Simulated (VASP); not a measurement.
VASP runs on HfB₂ (AlB2 type) share one base input (PBE GGA, plane waves, VASP's PBE PAW potentials (set 64)) and change the settings named in each case.

### POSCAR
```
HfB2
6.8467720
  0.2292322572  -0.4068825426   0.0000000000
  0.2292322572   0.4068825426   0.0000000000
  0.0000000000   0.0000000000   0.5000000000
Hf B
1 2
Cart
  0.0000000000   0.0000000000   0.0000000000
  0.2292322572   0.1356277855   0.2500000000
  0.2322186950  -0.1356277855   0.2500000000
```

**INCAR**
```
ALGO = Normal   ! blocked Davidson
SIGMA = 0.1
LREAL = .False.   ! projection in real space or not
ENCUT = 520   ! plane-wave cut-off (eV)
LWAVE = .False.
EDIFF = 1E-6   ! SCF stop (eV)
ISIF = 2   ! forces and stress, cell fixed
GGA = PE   ! PBE
LMAXMIX = 6   ! l cut-off of mixed one-centre charges
LASPH = .True.   ! aspherical one-centre terms
NELM = 100
LCHARG = .False.
SYSTEM = HfB2
PREC = Accurate
ISMEAR = 1
```

File KPOINTS:
```
kpoints
0
G
  10 10 8
```

POTCAR, in this order: Hf_pv B (PBE.64 set). Program: vasp_std.

| change | E(σ→0) (eV/atom) | largest force (eV/Å) | −TS (eV) |
|---|---|---|---|
| base run | -8.7864 | 0.314 | 0.0000 |
| SIGMA = 0.2 | -8.7863 | 0.320 | -0.0008 |
| ISMEAR = 2, SIGMA = 0.2 | -8.7863 | 0.317 | 0.0001 |
| ISMEAR = -1, SIGMA = 0.2 | -8.7868 | 0.330 | -0.0417 |
| ISMEAR = -1, SIGMA = 0.05 | -8.7864 | 0.320 | -0.0033 |
| ISMEAR = 0, SIGMA = 0.5 | -8.7871 | 0.331 | -0.0376 |
| ISMEAR = 2 | -8.7864 | 0.312 | -0.0001 |
| ISMEAR = -5, SIGMA removed | -8.7854 | 0.315 | 0.0000 |
| ISMEAR = -4, SIGMA removed | (withheld) | (withheld) | 0.0000 |

**Question.** Fill in the missing entries.

**Answer.** 
- ISMEAR = -4, SIGMA removed, E(σ→0) (eV/atom): -8.7803
- ISMEAR = -4, SIGMA removed, largest force (eV/Å): 0.316

Unless said otherwise, spin-orbit coupling is left out, though it shifts the bands of the heavy elements here.

Left out are runs that ran out of time, are held back, or changed the cell or the kind of run, fixed moments of cells without a moment, rows past the twelfth, gaps on odd meshes, pressures of charged cells and columns that move by less than the noise.

The compound is HfB2 in the AlB2 type structure. The cell was not relaxed at this level, it is distorted from the ideal structure.
